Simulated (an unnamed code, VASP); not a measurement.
**MnGe3O8 (a cell with a defect) in VASP and in the unnamed code**

```
Ge Mn O
1.0
     4.39660    0.00000    0.00000
     0.00000    4.39660    0.00000
     0.00000    0.00000    5.72520
Ge Mn O
3 1 8
Direct
  0.00000 0.00000 0.00000
  0.00000 0.00000 0.50000
  0.50000 0.50000 0.25000
  0.50000 0.50000 0.75000
  0.30630 0.30630 0.00000
  0.30630 0.30630 0.50000
  0.19370 0.80630 0.25000
  0.19370 0.80630 0.75000
  0.69370 0.69370 0.00000
  0.69370 0.69370 0.50000
  0.80630 0.19370 0.25000
  0.80630 0.19370 0.75000
```

Change from the starting cell: moments + scaled by 0.4, plain SCF.

Alike in both runs: task single point; functional PBE; k mesh 3 × 3 × 2; occupations gaussian, width 0.02 eV; collinear spin; Hubbard terms Mn d U = 3.9 eV.

```csv
,VASP,unnamed code
version,VASP 6.6.1,unnamed code
potentials or method,"VASP PAW PBE potentials, release 64 (Ge_d, Mn_pv, O)","PAW, plane waves, scalar-relativistic"
plane-wave cutoff (eV),520,420
valence electrons in the cell,103,105
```

The unnamed code gave:

```
pressure (GPa)                                                : 13.3
largest component of the traceless stress (GPa)               : 3.13
rms of the force components (eV/Å)                            : 0.113
net moment per atom (μB)                                      : 0.25
size of the moment on the site where the two differ most (μB) : 2.58
```

Task: Which values does VASP return?

Result: Pressure (GPa): 13.8; largest component of the traceless stress (GPa): 3.25; rms of the force components (eV/Å): 0.128; net moment per atom (μB): 0.25; size of the moment on the site where the two differ most (μB): 2.96.

Site moments also hang on the region over which each program counts them. The programs project onto different local orbitals, so the same U acts differently. Atom by atom the forces differ by 0.021 eV/Å (rms over components). The two sets of potentials don't hold the same shells in valence.

Caveats: the k mesh is coarse (spacing up to 0.55 Å⁻¹), so the values aren't converged. The state reached can hang on the start; a lower one may exist.

How long it took:

- unnamed code: 4.7 s of wall time on 4 threads of an Arm Neoverse V1, started by `dft run input.yaml --threads 4 --pin off --max-ram 9216MiB --backend cpu --events-out ev --progress --plain --runs-dir out`.

Each time is that of a single run on a shared host, so it is rough. A run may also have computed things that aren't shown. The unnamed code was a development build.
